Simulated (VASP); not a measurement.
A 71-atom supercell of AlN (wurtzite) holds Zr on the Al site with a neighbouring N vacancy in charge state +0. It is relaxed twice, once without spin polarisation (closed shell, 0 μB) and once spin-polarised with the total moment held at 2 μB. An open-shell state with 0 μB was not tried. Calculation: PBE GGA, VASP's PBE PAW potentials (set 64) (plane waves; VASP). Settings: PREC = Normal, LREAL = Auto, ISYM = 0, EDIFF = 1E-5, 400 eV cut-off, 1×1×1 Γ-centred mesh, Gaussian smearing of 0.050 eV, potentials Al N Zr_sv.

The supercell is sampled at Γ alone, which is coarse: total energies, pressure and levels can be off, energies of defects by several tenths of an eV.

Q: Which spin state lies lower, and by how much?

A: The state with 0 μB lies lower, by 0.04 eV. That is within the error of the method.

The cell is a supercell with a defect, built from AlN (wurtzite).
